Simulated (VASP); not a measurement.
# MgSnP2 (R3m) in VASP: a series of runs

MgSnP2 is run at these levels: PBE; tasks: single point.

All numbers are computed with VASP 6.6.1; they aren't measurements. Logs are shortened: lines on timing, memory, paths and dates and some standing lists are left out, and cuts for length are marked.

**1. The cell of the first run**

The structure is trigonal, space group R3m (No. 160). Conventional cell: a = 4.138 Å, b = 4.138 Å, c = 20.330 Å, α = 90.00°, β = 90.00°, γ = 120.00°. Within 3.3 Å of Mg (site symmetry 3m) lie 4 P at 2.47 to 2.64 Å. Sn (site symmetry 3m) has 4 P at 2.43 to 2.62 Å within 3.2 Å. P (site symmetry 3m) has 1 Sn at 2.43 Å and 3 Mg at 2.47 Å within 3.2 Å. P (site symmetry 3m) has 3 Sn at 2.62 Å and 1 Mg at 2.64 Å within 3.5 Å.

**2. Single point, PBE**

INCAR reads:

```
  PREC = Accurate
  ENCUT = 520
  EDIFF = 1E-7
  ISMEAR = -1
  SIGMA = 0.02
  LREAL = False
  LASPH = True
  NELM = 100
  ALGO = Normal
  ISIF = 2
  LWAVE = False
  LCHARG = False
  GGA = PE
  NBANDS = 21
```

KPOINTS reads:

```
regular mesh
0
Gamma
  6 6 6
```

POSCAR reads:

```
MgSnP2
1.0
    2.0688702050      1.1944627698      6.7767425276
   -2.0688702050      1.1944627698      6.7767425276
    0.0000000000     -2.3889255396      6.7767425276
Mg Sn P
1 1 2
Direct
    1.0079247158      0.0079247158      0.0079247158
    0.4917564028      0.4917564028      0.4917564028
    0.3724192581      0.3724192581      0.3724192581
    0.8778996232      0.8778996232      0.8778996232
```

Potentials or basis: VASP PAW PBE potentials, release 64 (Mg, Sn_d, P).

Command:

```sh
cat potpaw_PBE.64/Mg/POTCAR potpaw_PBE.64/Sn_d/POTCAR potpaw_PBE.64/P/POTCAR > POTCAR
mpirun -np 1 vasp_std > vasp.out
```

OUTCAR:

```text
PREC = Accurate
   ENCUT = 520
   EDIFF = 1E-7
   ISMEAR = -1
   LREAL = False
   LASPH = True
   NELM = 100
   ISIF = 2
   GGA = PE

 ion  position               nearest neighbor table
   1  0.008  0.008  0.008-   3 2.47   3 2.47   3 2.47   4 2.64
   2  0.492  0.492  0.492-   3 2.43   4 2.62   4 2.62   4 2.62
   3  0.372  0.372  0.372-   2 2.43   1 2.47   1 2.47   1 2.47
   4  0.878  0.878  0.878-   2 2.62   2 2.62   2 2.62   1 2.64

  LATTYP: Found a trigonal (rhomboedric) cell.
 ALAT       =     7.1854856843
 COS(alpha) =     0.8342001135

  Lattice vectors:

 A1 = (   2.0688702050,   1.1944627698,   6.7767425276)
 A2 = (  -2.0688702050,   1.1944627698,   6.7767425276)
 A3 = (   0.0000000000,  -2.3889255396,   6.7767425276)

Analysis of symmetry for initial positions (statically):
=====================================================================
 Subroutine PRICEL returns:
 Original cell was already a primitive cell.

 Routine SETGRP: Setting up the symmetry group for a
 trigonal (rhombohedral) supercell.

 Subroutine GETGRP returns: Found  6 space group operations
 (whereof  6 operations were pure point group operations)
 out of a pool of 12 trial point group operations.

The static configuration has the point symmetry C_3v.

Analysis of symmetry for dynamics (positions and initial velocities):
=====================================================================
 Subroutine PRICEL returns:
 Original cell was already a primitive cell.

 Routine SETGRP: Setting up the symmetry group for a
 trigonal (rhombohedral) supercell.

 Subroutine GETGRP returns: Found  6 space group operations
 (whereof  6 operations were pure point group operations)
 out of a pool of 12 trial point group operations.

The dynamic configuration has the point symmetry C_3v.

 Subroutine INISYM returns: Found  6 space group operations
 (whereof  6 operations are pure point group operations),
 and found     1 'primitive' translations

----------------------------------------------------------------------------------------

                                     Primitive cell

  volume of cell :     100.4796

  direct lattice vectors                    reciprocal lattice vectors
     2.068870205  1.194462770  6.776742528     0.241677800  0.139532743  0.049187841
    -2.068870205  1.194462770  6.776742528    -0.241677800  0.139532743  0.049187841
     0.000000000 -2.388925540  6.776742528     0.000000000 -0.279065486  0.049187841

  length of vectors
     7.185485684  7.185485684  7.185485684     0.283367234  0.283367234  0.283367234

  position of ions in fractional coordinates (direct lattice)
     0.007924716  0.007924716  0.007924716
     0.491756403  0.491756403  0.491756403
     0.372419258  0.372419258  0.372419258
     0.877899623  0.877899623  0.877899623

  ion indices of the primitive-cell ions
   primitive index   ion index
                 1           1
                 2           2
                 3           3
                 4           4

----------------------------------------------------------------------------------------

 KPOINTS: regular mesh

Automatic generation of k-mesh.
 Grid dimensions read from file:
 generate k-points for:    6    6    6

 Generating k-lattice:

  Cartesian coordinates                     Fractional coordinates (reciprocal lattice)
     0.040279633  0.023255457  0.008197973     0.166666667 -0.000000000  0.000000000
    -0.040279633  0.023255457  0.008197973    -0.000000000  0.166666667  0.000000000
     0.000000000 -0.046510914  0.008197973     0.000000000  0.000000000  0.166666667

  Length of vectors
     0.047227872  0.047227872  0.047227872

  Shift w.r.t. Gamma in fractional coordinates (k-lattice)
     0.000000000  0.000000000  0.000000000

 Subroutine IBZKPT returns following result:
 ===========================================

 Found     32 irreducible k-points:

 Following reciprocal coordinates:
            Coordinates               Weight
  0.000000  0.000000  0.000000      1.000000
  0.166667 -0.000000 -0.000000      6.000000
  0.333333 -0.000000 -0.000000      6.000000
  0.500000 -0.000000  0.000000      3.000000
  0.166667  0.166667 -0.000000      6.000000
  0.333333  0.166667  0.000000     12.000000
[... 16 lines left out ...]
  0.500000  0.500000  0.166667      6.000000
 -0.333333  0.500000  0.166667     12.000000
 [... further k-points ...]
   k-points           NKPTS =     32   k-points in BZ     NKDIM =     32   number of bands    NBANDS=     21
   number of dos      NEDOS =    301   number of ions     NIONS =      4
   total plane-waves  NPLWV = 157464
   dimension x,y,z NGX =    54 NGY =   54 NGZ =   54
   dimension x,y,z NGXF=   108 NGYF=  108 NGZF=  108
   ions per type =               1   1   2
   NGX,Y,Z   is equivalent  to a cutoff of  12.49, 12.49, 12.49 a.u.
   NGXF,Y,Z  is equivalent  to a cutoff of  24.99, 24.99, 24.99 a.u.
 SYSTEM =  unknown system
   PREC   = accura    normal or accurate (medium, high low for compatibility)
   ISTART =      0    job   : 0-new  1-cont  2-samecut
   ICHARG =      2    charge: 1-file 2-atom 10-const
   ISPIN  =      1    spin polarized calculation?
   LNONCOLLINEAR =      F non collinear calculations
   LSORBIT =      F    spin-orbit coupling
   LASPH  =      T    aspherical Exc in radial PAW
   ENCUT  =  520.0 eV  38.22 Ry    6.18 a.u.  13.36 13.36 13.36*2*pi/ulx,y,z
   NELM   =    100;   NELMIN=  2; NELMDL= -5     # of ELM steps
   EDIFF  = 0.1E-06   stopping-criterion for ELM
   LREAL  =      F    real-space projection
   EDIFFG = 0.1E-05   stopping-criterion for IOM
   NSW    =      0    number of steps for IOM
   IBRION =     -1    ionic relax: 0-MD 1-quasi-New 2-CG
   NFREE  =      0    steps in history (QN), initial steepest desc. (CG)
   ISIF   =      2    stress and relaxation
   ISYM   =      2    0-nonsym 1-usesym 2-fastsym
   POTIM  = 0.5000    time-step for ionic-motion
   TEBEG  =    0.0;   TEEND  =   0.0 temperature during run
   PSTRESS=    0.0 pullay stress
   NELECT =      26.0000    total number of electrons
   NUPDOWN=      -1.0000    fix difference up-down
   EMIN   =  10.00;   EMAX   =-10.00  energy-range for DOS
   EFERMI =   0.00;   METHOD = LEGACY
   ISMEAR =    -1;   SIGMA  =   0.02  broadening in eV -4-tet -1-fermi 0-gaus
   EFERMI_NEDOS =   21; number of points for ismear=-14 and -15
   IALGO  =     38    algorithm
   IMIX   =      4    mixing-type and parameters
     AMIX     =   0.40;   BMIX     =  1.00
     AMIX_MAG =   1.60;   BMIX_MAG =  1.00
  volume/ion in A,a.u.               =      25.12       169.52
  Fermi-wavevector in a.u.,A,eV,Ry     =   1.043214  1.971388 14.807148  1.088295
  Thomas-Fermi vector in A             =   2.177913
   LORBIT       =      0    0 simple, 1 ext, 2 COOP (PROOUT), +10 PAW based schemes
   GGA     = PE    functional components
   LHFCALC =     F    Hartree Fock is set to
   AEXX    =    0.0000 exact exchange contribution
   IVDW    =     0    specifies the selected vdW correction
   LEPSILON=     F    determine dielectric tensor
   LRPA    =     F    only Hartree local field effects (RPA)
 non-spin polarized calculation
  energy-cutoff  :      520.00
  volume of cell :      100.48
 maximum number of plane-waves:      2737
 NGX is ok and might be reduce to    54
   NGX = 27   NGY = 27   NGZ = 27

 number of electron      26.0000000 magnetization

 Free energy of the ion-electron system (eV)
  ---------------------------------------------------
  ext. energy  EPLUGINS =         0.00000000
  ---------------------------------------------------
  free energy    TOTEN  =       -17.12357688 eV

  energy without entropy =      -17.12313763  energy(sigma->0) =      -17.12335726

 E-fermi :   4.0403     XC(G=0):  -8.8068

 val. band max:        4.0302855347   @ k =   0.0000   0.0000   0.0000
 cond. band min:       4.1550606217   @ k =   0.1667   0.1667   0.1667
 fundamental gap:      0.1247750870
 Fermi energy:         4.0403297734

 k-point     1 :       0.0000    0.0000    0.0000
  band No.  band energies     occupation
      1     -17.7016      2.00000
      2     -17.7016      2.00000
      3     -17.6876      2.00000
      4     -17.6258      2.00000
      5     -17.6258      2.00000
      6      -7.9118      2.00000
[... 13 lines left out ...]
     20       9.8267      0.00000
     21      11.0302      0.00000

 k-point     2 :       0.1667   -0.0000   -0.0000
  band No.  band energies     occupation
      1     -17.7047      2.00000
      2     -17.6959      2.00000
      3     -17.6832      2.00000
      4     -17.6286      2.00000
      5     -17.6262      2.00000
      6      -7.6564      2.00000
[... 13 lines left out ...]
     20      10.3985      0.00000
     21      11.1888      0.00000

 k-point     3 :       0.3333   -0.0000   -0.0000
  band No.  band energies     occupation
      1     -17.7109      2.00000
      2     -17.6847      2.00000
      3     -17.6746      2.00000
      4     -17.6338      2.00000
      5     -17.6269      2.00000
      6      -6.9583      2.00000
[... 13 lines left out ...]
     20      10.7777      0.00000
     21      11.3965      0.00000

 k-point     4 :       0.5000   -0.0000    0.0000
  band No.  band energies     occupation
      1     -17.7140      2.00000
      2     -17.6793      2.00000
      3     -17.6705      2.00000
      4     -17.6363      2.00000
      5     -17.6270      2.00000
      6      -6.3244      2.00000
[... 13 lines left out ...]
     20      10.5833      0.00000
     21      11.4064      0.00000

 k-point     5 :       0.1667    0.1667   -0.0000
  band No.  band energies     occupation
      1     -17.7047      2.00000
      2     -17.6959      2.00000
      3     -17.6831      2.00000
      4     -17.6285      2.00000
      5     -17.6262      2.00000
      6      -7.6485      2.00000
[... 13 lines left out ...]
     20      10.4371      0.00000
     21      10.9462      0.00000

 k-point     6 :       0.3333    0.1667    0.0000
  band No.  band energies     occupation
      1     -17.7069      2.00000
      2     -17.6905      2.00000
      3     -17.6762      2.00000
      4     -17.6320      2.00000
      5     -17.6272      2.00000
      6      -7.1612      2.00000
[... 13 lines left out ...]
     20      10.0567      0.00000
     21      11.0978      0.00000

 k-point     7 :       0.5000    0.1667   -0.0000
  band No.  band energies     occupation
      1     -17.7089      2.00000
      2     -17.6837      2.00000
      3     -17.6712      2.00000
      4     -17.6348      2.00000
      5     -17.6286      2.00000
      6      -6.3837      2.00000
[... 13 lines left out ...]
     20      10.6733      0.00000
     21      11.2494      0.00000
[... 291 lines left out ...]
      1     -17.7069      2.00000
      2     -17.6905      2.00000
      3     -17.6762      2.00000
      4     -17.6320      2.00000
      5     -17.6272      2.00000
      6      -7.1103      2.00000
[... 13 lines left out ...]
     20      10.0219      0.00000
     21      11.2495      0.00000

 k-point    21 :      -0.3333    0.3333    0.1667
  band No.  band energies     occupation
      1     -17.7089      2.00000
      2     -17.6837      2.00000
      3     -17.6712      2.00000
      4     -17.6348      2.00000
      5     -17.6285      2.00000
      6      -6.3579      2.00000
[... 13 lines left out ...]
     20      10.6997      0.00000
     21      11.7226      0.00000

 k-point    22 :      -0.1667    0.3333    0.1667
  band No.  band energies     occupation
      1     -17.7089      2.00000
      2     -17.6837      2.00000
      3     -17.6712      2.00000
      4     -17.6348      2.00000
      5     -17.6285      2.00000
      6      -6.4230      2.00000
[... 13 lines left out ...]
     20      10.8625      0.00000
     21      11.5308      0.00000

 k-point    23 :       0.5000    0.5000    0.1667
  band No.  band energies     occupation
      1     -17.7109      2.00000
      2     -17.6847      2.00000
      3     -17.6746      2.00000
      4     -17.6338      2.00000
      5     -17.6268      2.00000
      6      -6.8960      2.00000
[... 13 lines left out ...]
     20      11.6761      0.00000
     21      11.7395      0.00000

 k-point    24 :      -0.3333    0.5000    0.1667
  band No.  band energies     occupation
      1     -17.7089      2.00000
      2     -17.6837      2.00000
      3     -17.6712      2.00000
      4     -17.6348      2.00000
      5     -17.6285      2.00000
      6      -6.3671      2.00000
[... 13 lines left out ...]
     20      11.5805      0.00000
     21      11.9141      0.00000

 [... further k-points ...]

------------------------ aborting loop because EDIFF is reached ----------------------------------------

  FORCE on cell =-STRESS in cart. coord.  units (eV):
  Direction    XX          YY          ZZ          XY          YZ          ZX
  --------------------------------------------------------------------------------------
  -------------------------------------------------------------------------------------
  Total        0.8078823      0.8078823      0.9095740     -0.0000000     -0.0000000      0.0000000
  in kB       12.8819186     12.8819186     14.5034240     -0.0000000     -0.0000000      0.0000000
  external PRESSURE =      13.4224204 kB  Pullay stress =       0.0000000 kB

 VOLUME and BASIS-vectors are now :
 -----------------------------------------------------------------------------
  energy-cutoff  :      520.00
  volume of cell :      100.48
      direct lattice vectors                 reciprocal lattice vectors
     2.068870205  1.194462770  6.776742528     0.241677800  0.139532743  0.049187841
    -2.068870205  1.194462770  6.776742528    -0.241677800  0.139532743  0.049187841
     0.000000000 -2.388925540  6.776742528     0.000000000 -0.279065486  0.049187841

 POSITION                                       TOTAL-FORCE (eV/Angst)
 -----------------------------------------------------------------------------------
      0.00000      0.00000      0.16111         0.000000      0.000000      0.005974
      0.00000      0.00000      9.99752         0.000000     -0.000000      0.052490
      0.00000      0.00000      7.57137         0.000000      0.000000     -0.188849
      0.00000      0.00000     17.84790         0.000000      0.000000      0.130385
 -----------------------------------------------------------------------------------
    total drift:                               -0.000000      0.000000     -0.000573

  FREE ENERGIE OF THE ION-ELECTRON SYSTEM (eV)
  ---------------------------------------------------
  free  energy   TOTEN  =       -17.1235768765 eV

  energy  without entropy=      -17.1231376346  energy(sigma->0) =      -17.12335726
```

Wall time 2.3 min (1 thread of Intel Xeon Platinum 8488C (Sapphire Rapids), shared host); peak memory 0.42 GiB.

What came out:

- Free energy: -17.1236 eV
- Pressure: 1.3 GPa
- Largest force: 0.189 eV/Å
- Band gap on the k mesh: zero (filled and empty bands touch)

Forces on the atoms (eV/Å):
```
Mg   0.000  0.000  0.006
Sn   0.000  0.000  0.052
P    0.000  0.000 -0.189
P    0.000  0.000  0.130
```

Caveat: spin-orbit coupling is left out, which moves the levels of the heavy elements.

**3. Single point, PBE**

INCAR reads:

```
ALGO = Normal ; EDIFF = 1E-7
ENCUT = 520 ; GGA = PE
ISIF = 2 ; ISMEAR = -1
LASPH = True ; LCHARG = False
LREAL = False ; LWAVE = False
NBANDS = 21 ; NELM = 100
PREC = Accurate ; SIGMA = 0.02
```

KPOINTS reads:

```
k-points
0
Gamma
  6 6 6
```

POSCAR is that of step 2.

Potentials or basis: VASP PAW PBE potentials, release 64 (Mg, Sn_d, P).

Command:

```sh
cat potpaw_PBE.64/Mg/POTCAR potpaw_PBE.64/Sn_d/POTCAR potpaw_PBE.64/P/POTCAR > POTCAR
mpirun -np 1 vasp_std > vasp.out
```

Wall time 2.4 min (1 thread of Intel Xeon Platinum 8488C (Sapphire Rapids), shared host); peak memory 0.43 GiB.

The run converged. Its results:

| Quantity | Value |
| --- | --- |
| Free energy | -17.1236 eV |
| Pressure | 1.3 GPa |
| Largest force | 0.189 eV/Å |
| Band gap on the k mesh | zero (filled and empty bands touch) |

Forces on the atoms (eV/Å):
```
Mg   0.000  0.000  0.006
Sn   0.000  0.000  0.052
P    0.000  0.000 -0.189
P    0.000  0.000  0.130
```

Stress tensor (GPa, compression positive):
```
1.29 0.00 0.00
0.00 1.29 0.00
0.00 0.00 1.45
```

Levels at points of the mesh, in eV from the Fermi level:
```tsv
k point	band 9	band 10	band 11	band 12	band 13	band 14	band 15	band 16	band 17	band 18
(0.00, 0.00, 0.00)	-1.61	-1.61	-0.67	-0.25	-0.01	-0.01	2.85	2.85	2.90	4.40
(0.50, 0.00, 0.00)	-3.35	-3.12	-2.74	-2.66	-0.81	1.20	3.39	3.67	4.96	5.27
(0.50, 0.50, 0.00)	-4.08	-2.83	-2.35	-1.24	-0.53	0.45	1.37	3.43	3.92	4.80
(0.50, 0.50, 0.50)	-2.74	-1.57	-1.57	-0.18	-0.18	0.41	3.20	3.20	3.77	4.67
```

Caveat: spin-orbit coupling is left out, which moves the levels of the heavy elements.

**4. Single point, PBE**

INCAR reads:

```
SYSTEM = MgSnP2
ALGO     = Normal         ! electronic algorithm
EDIFF    = 1E-6           ! SCF threshold, eV
ENCUT    = 520            ! plane-wave cutoff, eV
GGA      = PE             ! functional
ISIF     = 2              ! what is computed and relaxed
ISMEAR   = 1              ! smearing method
LASPH    = .TRUE.         ! aspherical terms in the spheres
LCHARG   = .FALSE.        ! write CHGCAR
LREAL    = .FALSE.        ! projectors in reciprocal space
LWAVE    = .FALSE.        ! write WAVECAR
NBANDS   = 21             ! bands
NELM     = 100            ! most SCF steps
PREC     = Accurate       ! precision mode
SIGMA    = 0.5            ! smearing width, eV
```

KPOINTS reads:

```
k-points
0
G
  6 6 6
  0 0 0
```

POSCAR is that of step 3.

Command:

```sh
cat potpaw_PBE.64/Mg/POTCAR potpaw_PBE.64/Sn_d/POTCAR potpaw_PBE.64/P/POTCAR > POTCAR
mpirun -np 1 vasp_std > vasp.out
```

Wall time 2.2 min (1 thread of Intel Xeon Platinum 8488C (Sapphire Rapids), shared host); peak memory 0.43 GiB.

Results (log left out):

```yaml
Free_energy: -17.1132 eV
Pressure: 1.4 GPa
Largest_force: 0.185 eV/Å
Band_gap_on_the_k_mesh: zero (filled and empty bands touch)
```

Forces on the atoms (eV/Å):
```
Mg   0.000  0.000 -0.004
Sn   0.000  0.000  0.070
P    0.000  0.000 -0.185
P    0.000  0.000  0.119
```

Stress tensor (GPa, compression positive):
```
1.28 0.00 0.00
0.00 1.28 0.00
0.00 0.00 1.48
```

Levels at points of the mesh, in eV from the Fermi level:
```
           k point  band 9  band 10  band 11  band 12  band 13  band 14  band 15  band 16  band 17  band 18
(0.00, 0.00, 0.00)   -1.71    -1.71    -0.77    -0.35    -0.12    -0.12     2.75     2.75     2.79     4.29
(0.50, 0.00, 0.00)   -3.45    -3.23    -2.84    -2.76    -0.92     1.10     3.28     3.56     4.85     5.17
(0.50, 0.50, 0.00)   -4.18    -2.93    -2.46    -1.34    -0.63     0.35     1.26     3.33     3.82     4.70
(0.50, 0.50, 0.50)   -2.85    -1.67    -1.67    -0.29    -0.29     0.31     3.09     3.09     3.67     4.56
```

Caveat: so wide a smearing shifts energies and pressures; spin-orbit coupling is left out, which moves the levels of the heavy elements.
